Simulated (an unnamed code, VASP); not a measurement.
## Cross-check of CuF between VASP and the unnamed code

Aim: how closely do two programs agree when they are given the same cell, functional and k mesh? The cell is generated by rule, not measured, and may not be a known phase. The cell is taken from a series of runs on this material, whose earlier steps may have relaxed or scaled it; both programs get it as it stands.

Main program and level: unnamed code; plane waves, with VASP 6.6.1 beside it; single point at PBE.

The structure was built from a prototype and need not be the compound's stable phase.

### Step 1. Starting point

Symmetry: Ama2, No. 40, orthorhombic system. The conventional cell has a = 5.532 Å, b = 18.362 Å, c = 3.534 Å, α = 90.00°, β = 90.00°, γ = 90.00°. Nearest to Cu lie 3 F at 2.04 Å. Nearest to Cu lie 3 F at 2.02 to 2.06 Å. Cu has 3 F at 2.02 to 2.06 Å nearest. Nearest to F lie 3 Cu at 2.04 to 2.05 Å. Nearest to F lie 3 Cu at 2.02 to 2.06 Å. Nearest to F lie 3 Cu at 2.02 to 2.06 Å. Farther neighbours and most contacts between anions are not listed.

Structure file:

```cif
data_structure
_symmetry_space_group_name_H-M 'Ama2'
_symmetry_Int_Tables_number 40
_cell_length_a 5.5322
_cell_length_b 18.3615
_cell_length_c 3.5337
_cell_angle_alpha 90.000
_cell_angle_beta 90.000
_cell_angle_gamma 90.000
_cell_volume 358.95
loop_
_atom_site_label
_atom_site_type_symbol
_atom_site_symmetry_multiplicity
_atom_site_Wyckoff_symbol
_atom_site_fract_x
_atom_site_fract_y
_atom_site_fract_z
_atom_site_occupancy
Cu1 Cu 4 b 0.25000 0.61111 0.14750 1
Cu2 Cu 4 b 0.25000 0.77778 0.66319 1
Cu3 Cu 4 b 0.25000 0.44444 0.68931 1
F1 F 4 b 0.25000 0.55556 0.64853 1
F2 F 4 b 0.25000 0.72222 0.16995 1
F3 F 4 b 0.25000 0.38889 0.18152 1
```

### Step 2. The unnamed code: single point, PBE

The unnamed code runs on its default PAW (the set named soft_2) files.

A single point gives forces, pressure and levels at one fixed geometry, so differences don't come from the geometry; what else differs is listed under the comparison.

File input.yaml:

```yaml
crystal:
  lattice:
    - [-3.5336794622, 0.0, 0.0]
    - [0.0, 0.0, -5.532231747]
    - [1.766839731, -9.1807685493, 0.0]
  atoms:
    - { symbol: Cu, position: [0.2030546953, 0.75, 0.4444444444] }
    - { symbol: Cu, position: [0.5520834661, 0.75, 0.1111111111] }
    - { symbol: Cu, position: [0.9115278099, 0.75, 0.7777777778] }
    - { symbol: Cu, position: [0.8004170694, 0.25, 0.5555555556] }
    - { symbol: Cu, position: [0.1076395511, 0.25, 0.2222222222] }
    - { symbol: Cu, position: [0.4252775341, 0.25, 0.8888888889] }
    - { symbol: F, position: [0.7596451077, 0.75, 0.5555555556] }
    - { symbol: F, position: [0.1143932528, 0.75, 0.2222222222] }
    - { symbol: F, position: [0.4592943151, 0.75, 0.8888888889] }
    - { symbol: F, position: [0.2370725985, 0.25, 0.4444444444] }
    - { symbol: F, position: [0.5588381149, 0.25, 0.1111111111] }
    - { symbol: F, position: [0.8707564919, 0.25, 0.7777777778] }
kpoints:
  mp_grid: { grid: [10, 6, 10] }
hamiltonian:
  xc: pbe
scf:
  occupations: { method: methfessel_paxton, width: 0.15 }
output:
  forces: true
  stress: true
  eigenvalues: true
```

Run with:

```
dft run input.yaml --threads 4 --pin off --max-ram 7168MiB --backend cpu --events-out ev --progress --plain --runs-dir out
```

Numbers of over 12 decimals in the logs are rounded to 6 here.

The log of the run:

```text
Warning: the atoms were moved onto the symmetric positions of the space group found under crystal.symmetry.tolerance 1.0e-5 (fractional; no operation is sought that the atoms, as they stand in a round, miss by more than twice it, and no atom is moved by as much as it), and the run uses the moved positions. Before a round's move an operation carried an atom to 2.18e-6 Å from where it should land, the largest such dist [...]
Engine: dft, aarch64-unknown-linux-gnu
Pseudopotentials: kind: paw
Pseudopotential: Cu, paw, valence charge 19, recommended cutoff 420 eV (normal), Cu.paw
Pseudopotential: F, paw, valence charge 7, recommended cutoff 420 eV (normal), F.paw
Functional definition: PBE
  parameter kappa = 0.804
  parameter beta = 0.066725
  exchange = pbe_x(kappa = kappa, mu = beta*pi^2/3)
  correlation = pbe_c(beta = beta)
Crystal: 12 atoms, lattice volume = 179.476 Å³
Basis set: ecut = 420 eV, 3469 PW (Γ), exchange–correlation on 48×80×128 points (8 copies of the dense FFT grid, shifted against one another)
Bands: 94, of which v1, the nominal top of the filled ones, is band 78 counted from 1 (77 counted from 0)
Symmetry: 4 space group operations
Space group: Ama2 (ITA 40), of the structure as read, at distance tolerance 5.6e-5 Å
k-points: 124 of 600 (time reversal used)
Non-local potential: Cu, projectors of the file, l = 0: 3, l = 1: 2, l = 2: 3, l = 3: 1
Non-local potential: F, projectors of the file, l = 0: 2, l = 1: 2, l = 2: 1
PAW form: soft (Blöchl's): semilocal exchange-correlation on the pseudo side does not see the compensation charge
PAW one-centre angular grid: Cu, 590 points (default); XC on 64 Gauss nodes
PAW one-centre angular grid: F, 110 points (default); XC on 64 Gauss nodes
Initial density: superposition of atomic densities (neutral atoms: chi_scale 0, normalization atom), corrected by the library's trained network
Initial wavefunctions: pseudopotential atomic-orbital guess
Functional: x = pbe(κ = 0.804, μ = 0.219515), c = pbe(β = 0.066725)
SCF iter   1: F=—  HF=-44593.940209 eV  |F-HF|=—  |Δ(HF+E_count)|=         —  Δρ=4.22e-3  dr2=2.00e-2  ethr=1.77e-3  ⟨swp⟩=5.1  Hψ=41172  notcnv=0  defer=210
preconditioner: auto → LDOS  [metal: Δε(μ)=0.001 eV  Ē_g=10.902 eV  σ=0.150 eV  W_gap=0.01  n_scr=58 (ndim 8)  ℏωp=28.8 eV  f_vac=0.189  D(μ)=7.64/eV (n_scr^D=68)  β→1.0]
SCF iter   2: F=—  HF=-44593.949655 eV  |F-HF|=—  |Δ(HF+E_count)|=   9.45e-3  S|Δr|=    0.00e0  Δρ=5.98e-3  dr2=3.60e-2  ethr=1.28e-5  ⟨swp⟩=2.0  Hψ=22465  notcnv=0  defer=193
SCF iter   3: F=—  HF=-44593.942629 eV  |F-HF|=—  |Δ(HF+E_count)|=   7.03e-3  S|Δr|=    0.00e0  Δρ=2.95e-3  dr2=8.53e-3  ethr=1.28e-5  ⟨swp⟩=2.1  Hψ=19884  notcnv=0  defer=193
SCF iter   4: F=—  HF=-44593.940536 eV  |F-HF|=—  |Δ(HF+E_count)|=   2.09e-3  S|Δr|=    0.00e0  Δρ=7.85e-4  dr2=5.95e-4  ethr=5.47e-6  ⟨swp⟩=2.0  Hψ=14274  notcnv=0  defer=193
SCF iter   5: F=—  HF=-44593.940403 eV  |F-HF|=—  |Δ(HF+E_count)|=   1.33e-4  S|Δr|=    0.00e0  Δρ=1.06e-4  dr2=1.28e-5  ethr=3.82e-7  ⟨swp⟩=2.0  Hψ=16173  notcnv=0  defer=193
SCF iter   6: F=—  HF=-44593.940381 eV  |F-HF|=—  |Δ(HF+E_count)|=   2.16e-5  S|Δr|=    0.00e0  Δρ=4.35e-5  dr2=2.60e-6  ethr=8.22e-9  ⟨swp⟩=2.0  Hψ=16564  notcnv=0  defer=193
SCF iter   7: F=—  HF=-44593.940381 eV  |F-HF|=—  |Δ(HF+E_count)|=   9.54e-8  S|Δr|=    0.00e0  Δρ=1.86e-5  dr2=5.54e-7  ethr=1.67e-9  ⟨swp⟩=2.0  Hψ=14248  notcnv=0  defer=193
SCF iter   8: F=—  HF=-44593.940381 eV  |F-HF|=—  |Δ(HF+E_count)|=   1.32e-8  S|Δr|=    0.00e0  Δρ=1.41e-5  dr2=2.84e-7  ethr=3.55e-10  ⟨swp⟩=2.1  Hψ=15091  notcnv=0  defer=193
SCF iter   9: F=-44593.940381 eV  HF=-44593.940381 eV  |F-HF|=6.75e-8  |Δ(HF+E_count)|=   7.70e-9  S|Δr|=    0.00e0  Δρ=6.90e-6  dr2=7.27e-8  ethr=6.41e-11  ⟨swp⟩=6.3  Hψ=43198  notcnv=0
SCF 1 converged in 9 iterations: F = -44593.940381 eV  dr2 = 7.27e-8
  greatest PAW one-centre occupation: 1.000 electrons in one spin orbital (limit 2), on the Cu atom at site 2 (counted from 0), in its partial waves of l = 1
SCF converged after 9 iterations
Stability not checked: this state was not tested for a lower state beside it, because cold or Methfessel-Paxton smearing, or corrected tetrahedra, fill the levels in a way that the test cannot read (fill_not_monotonic; see scf.lower_state_search)
Free energy (F): -44593.940381 eV
Harris-Foulkes:  -44593.940381 eV  (|F-HF|=6.75e-8)
Internal energy: -44593.937383 eV  (E = F + TS)
E sigma→0 (E₀):  -44593.939632 eV
Entropy (-TS):   -0.002998 eV (-0.250 meV/atom)
Fermi energy:    6.965268 eV
--- Per-component energies (eV) ---
  E_band       = -3268.189036
  E_kinetic    = 3029.835454
  E_local      = -35328.433430  (includes V_loc(G=0)·N_el)
  E_nonlocal   = 2913.999273
  E_hartree    = 15350.648532
  E_xc         = -990.247191
  E_vxc        = -1271.922706  (∫ρ·V_xc dr)
  E_paw        = -11291.347868  (= ΣΔE_a)
  E_vpaw       = -3312.975966  (= ΣTr[D̂ρ^β])
  E_aug_tail   = 0.014139  (compensation charges beyond the density's cutoff)
  E_ewald      = -18278.406292
  E_smearing   = -0.002998  (= −TS)
  E_closure    = -0.000000  (closes the sum)
  Σ components = -44593.940381   (vs F -44593.940381, Δ=0.00e0)
--- Forces (eV/Å), atoms counted from 1 ---
  atom   1  Cu     0.10453054    -0.00758517    -0.00000000
  atom   2  Cu     0.02038524     0.01019926    -0.00000000
  atom   3  Cu    -0.11660985     0.03002810     0.00000000
  atom   4  Cu    -0.11660985    -0.03002810     0.00000000
  atom   5  Cu     0.02038524    -0.01019926     0.00000000
  atom   6  Cu     0.10453054     0.00758517    -0.00000000
  atom   7  F      0.02428003    -0.02097961    -0.00000000
  atom   8  F     -0.00660134    -0.01325458    -0.00000000
  atom   9  F     -0.02599384    -0.00576925     0.00000000
  atom  10  F     -0.02599384     0.00576925     0.00000000
  atom  11  F     -0.00660134     0.01325458     0.00000000
  atom  12  F      0.02428003     0.02097961    -0.00000000
  max |Σ_I F_I| component: 1.84e-5 eV/Å
--- Stress (GPa, compression-positive) ---
        0.048459      -0.000000      -0.000000
       -0.000000      -0.246478       0.000000
       -0.000000       0.000000      -0.057262
  P = ⅓ Tr σ = -0.0851 GPa (-0.851 kbar)
--- Band table (eV; the first three rows and the last of 124) ---
  k-point 0: bands = [... 74 lower, 6.5574, 6.9544, 6.9650, 6.9733, 6.9804, 8.3845, 8.3864, 10.0122, ... 12 higher]
  k-point 1: bands = [... 74 lower, 6.6049, 6.9466, 6.9573, 6.9674, 6.9720, 8.0219, 8.7695, 10.0372, ... 12 higher]
  k-point 2: bands = [... 74 lower, 6.6626, 6.9237, 6.9299, 6.9498, 6.9536, 7.6876, 9.1654, 10.1113, ... 12 higher]
  k-point 123: bands = [... 74 lower, 6.3608, 6.3627, 6.3705, 6.3719, 10.4778, 10.4818, 10.7384, 10.7576, ... 12 higher]
```

Elapsed: 60 s, on 4 threads of Arm Neoverse V2, shared host.

The run ends at a pressure of -0.09 GPa, with forces up to 0.12 eV/Å.

### Step 3. VASP: single point, PBE

The same cell, functional, mesh and smearing now go to VASP, with its own data sets and cutoff.

Lines of VASP's logs that name or quote its potential files are left out.

File INCAR:

```
SYSTEM = CuF
PREC = Accurate
ENCUT = 600
EDIFF = 1E-06
NELM = 120
ISMEAR = 1
SIGMA = 0.15
LREAL = .FALSE.
ALGO = Normal
GGA = PE
NBANDS = 66
LASPH = .TRUE.
LORBIT = 11
LWAVE = .FALSE.
LCHARG = .FALSE.
ISIF = 2
GGA_COMPAT = .FALSE.
KPAR = 2
```

File POSCAR:

```
CuF
1.0
   -3.5336794622      0.0000000000      0.0000000000
    0.0000000000      0.0000000000     -5.5322317470
    1.7668397310     -9.1807685493      0.0000000000
Cu F
6 6
Direct
    0.2030553119      0.7500000000      0.4444450609
    0.5520840391      0.7500000000      0.1111117276
    0.9115283034      0.7500000000      0.7777783943
    0.8004171924      0.2500000000      0.5555561721
    0.1076395947      0.2500000000      0.2222228387
    0.4252775341      0.2500000000      0.8888895054
    0.7596455525      0.7500000000      0.5555561721
    0.1143937699      0.7500000000      0.2222228387
    0.4592948762      0.7500000000      0.8888895054
    0.2370726540      0.2500000000      0.4444450609
    0.5588382144      0.2500000000      0.1111117276
    0.8707566636      0.2500000000      0.7777783943
```

File KPOINTS:

```
Automatic mesh
0
Gamma
10 6 10
0 0 0
```

Potentials, in the order of the species: Cu and F (PBE family, release 64).

Run with:

```
mpirun -np 2 vasp_std
```

The log of the run:

```text
[banner, memory and clock lines left out]
running    2 mpi-ranks, on    1 nodes
 distrk:  each k-point on    1 cores,    2 groups
 distr:  one band on    1 cores,    1 groups

 POSCAR found type information on POSCAR CuF
 POSCAR found :  2 types and      12 ions
 LDA part: xc-table for (Slater+PW92), standard interpolation
 POSCAR, INCAR and KPOINTS ok, starting setup
 FFT: planning ... GRIDC
 FFT: planning ... GRID_SOFT
 FFT: planning ... GRID
 WAVECAR not read
 entering main loop
       N       E                     dE             d eps       ncg     rms          rms(c)
DAV:   1     0.154521460536E+04    0.15452E+04   -0.52595E+04 16384   0.257E+03
DAV:   2     0.329469489056E+03   -0.12157E+04   -0.11421E+04 16576   0.609E+02
DAV:   3    -0.700377971347E+01   -0.33647E+03   -0.32160E+03 20406   0.317E+02
DAV:   4    -0.469686785777E+02   -0.39965E+02   -0.38589E+02 25260   0.116E+02
DAV:   5    -0.479598012345E+02   -0.99112E+00   -0.98406E+00 23286   0.264E+01    0.141E+01
DAV:   6    -0.445859563270E+02    0.33738E+01   -0.35851E+01 23596   0.628E+01    0.104E+01
DAV:   7    -0.429547282757E+02    0.16312E+01   -0.10526E+01 24378   0.434E+01    0.323E+00
DAV:   8    -0.429471714131E+02    0.75569E-02   -0.70701E-01 24628   0.872E+00    0.167E+00
DAV:   9    -0.429706452581E+02   -0.23474E-01   -0.36122E-01 22114   0.182E+01    0.249E+00
DAV:  10    -0.429060519525E+02    0.64593E-01   -0.44185E-01 22944   0.108E+01    0.295E-01
DAV:  11    -0.429079654342E+02   -0.19135E-02   -0.39495E-02 22120   0.263E+00    0.259E-01
DAV:  12    -0.429083255585E+02   -0.36012E-03   -0.94016E-03 21410   0.185E+00    0.119E-01
DAV:  13    -0.429090388649E+02   -0.71331E-03   -0.23879E-03 24368   0.714E-01    0.877E-02
DAV:  14    -0.429090008774E+02    0.37988E-04   -0.93653E-04 22508   0.350E-01    0.414E-02
DAV:  15    -0.429089851968E+02    0.15681E-04   -0.14347E-04 22826   0.133E-01    0.122E-02
DAV:  16    -0.429089899240E+02   -0.47272E-05   -0.29495E-05 24978   0.566E-02    0.759E-03
DAV:  17    -0.429089911341E+02   -0.12101E-05   -0.57014E-06 16710   0.377E-02    0.358E-03
DAV:  18    -0.429089913613E+02   -0.22725E-06   -0.32134E-06 15780   0.176E-02
   1 F= -.42908991E+02 E0= -.42907904E+02  d E =-.326309E-02
```

From OUTCAR (step 3):

```text
ion  position               nearest neighbor table
   1  0.203  0.750  0.444-   7 2.04   8 2.04   7 2.04
   2  0.552  0.750  0.111-   8 2.02   9 2.04   8 2.06
   3  0.912  0.750  0.778-   9 2.02   7 2.05   9 2.06
   4  0.800  0.250  0.556-  10 2.02  12 2.05  10 2.06
   5  0.108  0.250  0.222-  11 2.02  10 2.04  11 2.06
   6  0.425  0.250  0.889-  12 2.04  11 2.04  12 2.04
   7  0.760  0.750  0.556-   1 2.04   1 2.04   3 2.05
   8  0.114  0.750  0.222-   2 2.02   1 2.04   2 2.06
   9  0.459  0.750  0.889-   3 2.02   2 2.04   3 2.06
  10  0.237  0.250  0.444-   4 2.02   5 2.04   4 2.06
  11  0.559  0.250  0.111-   5 2.02   6 2.04   5 2.06
  12  0.871  0.250  0.778-   6 2.04   6 2.04   4 2.05

  LATTYP: Found a base centered orthorhombic cell.
 ALAT       =     3.5336794622
 B/A-ratio  =     5.1961524227
 C/A-ratio  =     1.5655726011

 Subroutine GETGRP returns: Found  4 space group operations
 (whereof  1 operations were pure point group operations)

The static configuration has the point symmetry C_1 .
 The point group associated with its full space group is C_2v.

 Found    124 irreducible k-points:

   k-points           NKPTS =    124   k-points in BZ     NKDIM =    124   number of bands    NBANDS=     66

   dimension x,y,z NGX =    28 NGY =   48 NGZ =   80
   dimension x,y,z NGXF=    56 NGYF=   96 NGZF=  160

   ENCUT  =  600.0 eV  44.10 Ry    6.64 a.u.   7.06 11.05 18.67*2*pi/ulx,y,z

   NELECT =     108.0000    total number of electrons

 k-points in reciprocal lattice and weights: Automatic mesh
   0.00000000  0.00000000  0.00000000       0.002
   0.10000000  0.00000000  0.00000000       0.007
   0.20000000  0.00000000  0.00000000       0.007
   0.30000000  0.00000000  0.00000000       0.007
   0.40000000  0.00000000  0.00000000       0.007
   0.50000000  0.00000000 -0.00000000       0.003
   0.00000000  0.16666667  0.00000000       0.003
   0.10000000  0.16666667  0.00000000       0.013
   0.20000000  0.16666667  0.00000000       0.013
[...]
0.00000000  0.33333333  0.50000000       0.003
   0.00000000  0.50000000  0.50000000       0.002

 average (electrostatic) potential at core
       1 -67.1440       2 -67.1418       3 -67.1526       4 -67.1526       5 -67.1418
       6 -67.1440       7 -78.3299       8 -78.3438       9 -78.3425      10 -78.3425
      11 -78.3438      12 -78.3299

 E-fermi :   2.5261

 k-point     1 :       0.0000    0.0000    0.0000
  band No.  band energies     occupation
    ...
     51       2.1187      2.00084
     52       2.5159      1.11555
     53       2.5265      0.99605
     54       2.5347      0.90298
     55       2.5418      0.82382
     56       3.9385     -0.00000
     57       3.9404     -0.00000
     58       5.5642      0.00000
     59       6.8715      0.00000
     60       7.4702      0.00000
    ...

 k-point     2 :       0.1000    0.0000    0.0000
  band No.  band energies     occupation
    ...
     51       2.0862      2.00027
     52       2.4592      1.67828
     53       2.4710      1.57765
     54       2.4861      1.43394
     55       2.5040      1.24626
     56       3.9131     -0.00000
     57       4.2857     -0.00000
     58       5.7365      0.00000
     59       6.9287      0.00000
     60       7.4467      0.00000
    ...

 k-point     3 :       0.2000    0.0000    0.0000
  band No.  band energies     occupation
    ...
     50       2.0082      2.00001
     51       2.0652      2.00012
     52       2.2764      2.04020
     53       2.3333      2.06986
     54       2.3602      2.06588
     55       2.5930      0.32215
     56       4.1546     -0.00000
     57       4.8872     -0.00000
     58       6.2228      0.00000
     59       7.1114      0.00000
    ...

  Total        0.2272081     -0.1143274     -0.4371725     -0.0000000      0.0000000      0.0000000
  in kB        2.0282800     -1.0205969     -3.9026257     -0.0000000      0.0000000      0.0000000
  external PRESSURE =      -0.9649809 kB  Pullay stress =       0.0000000 kB

  energy-cutoff  :      600.00
  volume of cell :      179.48
      direct lattice vectors                 reciprocal lattice vectors
    -3.533679462  0.000000000  0.000000000    -0.282991146 -0.054461671  0.000000000
     0.000000000  0.000000000 -5.532231747     0.000000000  0.000000000 -0.180758877
     1.766839731 -9.180768549  0.000000000     0.000000000 -0.108923343  0.000000000

 POSITION                                       TOTAL-FORCE (eV/Angst)
 -----------------------------------------------------------------------------------
      0.06773     -4.08035     -4.14917         0.103937     -0.007391      0.000000
     -1.75457     -1.02009     -4.14917         0.012803      0.010454      0.000000
     -1.84684     -7.14060     -4.14917        -0.108582      0.032401      0.000000
     -1.84684     -5.10043     -1.38306        -0.108582     -0.032401      0.000000
      0.01227     -2.04018     -1.38306         0.012803     -0.010454      0.000000
      0.06773     -8.16069     -1.38306         0.103937      0.007391      0.000000
     -1.70277     -5.10043     -4.14917         0.028461     -0.022222      0.000000
     -0.01160     -2.04018     -4.14917         0.000297     -0.014172      0.000000
     -0.05248     -8.16069     -4.14917        -0.036915     -0.006221      0.000000
     -0.05248     -4.08035     -1.38306        -0.036915      0.006221      0.000000
     -1.77844     -1.02009     -1.38306         0.000297      0.014172      0.000000
     -1.70277     -7.14060     -1.38306         0.028461      0.022222      0.000000
 -----------------------------------------------------------------------------------
    total drift:                               -0.001141     -0.000004     -0.000000

  FREE ENERGIE OF THE ION-ELECTRON SYSTEM (eV)
  ---------------------------------------------------
  free  energy   TOTEN  =       -42.9089913613 eV

  energy  without entropy=      -42.9057282669  energy(sigma->0) =      -42.90790366

 total charge
# of ion       s       p       d       tot
------------------------------------------
    1        0.226   0.166   9.389   9.781
    2        0.226   0.166   9.389   9.782
    3        0.227   0.166   9.388   9.780
    4        0.227   0.166   9.388   9.780
    5        0.226   0.166   9.389   9.782
    6        0.226   0.166   9.389   9.781
    7        1.736   4.305   0.000   6.041
    8        1.736   4.306   0.000   6.042
    9        1.736   4.306   0.000   6.042
   10        1.736   4.306   0.000   6.042
   11        1.736   4.306   0.000   6.042
   12        1.736   4.305   0.000   6.041
--------------------------------------------------
tot         11.774  26.831  56.331  94.937

[... 3 further parts left out ...]
```

This run has no spin polarisation, although Cu can carry a moment. Oxides and halides of Cu are often magnetic insulators, and a metal at this level, without U or exact exchange, may be an artefact.

### Step 4. Side by side

Known differences besides the PAW data sets themselves: the data sets differ in valence electrons: 156 a cell in the unnamed code, 108 in VASP; the data sets hold 156 valence electrons in the unnamed code (default PAW (the set named soft_2) files) and 108 in VASP; the cutoff is 420 eV in the unnamed code and 600 eV in VASP. Total energies have different zeros and are not compared.

The two programs side by side:

```tsv
quantity	unnamed code	VASP	difference
pressure (GPa)	-0.09	-0.10	+0.01
```

Forces on 10 of the 12 atoms, picked by the larger force of the two programs (eV/Å; atoms numbered as in POSCAR):

```tsv
atom	unnamed code x, y, z	VASP x, y, z
Cu1	0.105, -0.008, 0.000	0.104, -0.007, 0.000
Cu2	0.020, 0.010, 0.000	0.013, 0.010, 0.000
Cu3	-0.117, 0.030, 0.000	-0.109, 0.032, 0.000
Cu4	-0.117, -0.030, 0.000	-0.109, -0.032, 0.000
Cu5	0.020, -0.010, 0.000	0.013, -0.010, 0.000
Cu6	0.105, 0.008, 0.000	0.104, 0.007, 0.000
F7	0.024, -0.021, 0.000	0.028, -0.022, 0.000
F9	-0.026, -0.006, 0.000	-0.037, -0.006, 0.000
F10	-0.026, 0.006, 0.000	-0.037, 0.006, 0.000
F12	0.024, 0.021, 0.000	0.028, 0.022, 0.000
```

The forces differ by 4.2 meV/Å r.m.s., which is 10.8 % of the r.m.s. force of 0.04 eV/Å (both taken over all components).

(Continued in part 2 of 2.)

[Lines on the potential files, build, host, timing and source positions are cut from VASP's logs without a mark.]

[Logs are printed without paths, hosts, clocks, repeated set-up lines and the standing remarks that a program may print on its own settings, such as how far it seeks lower states.]

[Hosts, paths, dates, database ids (printed as entryN), source tags and the programs' standing remarks are cut or masked in the printed files.]
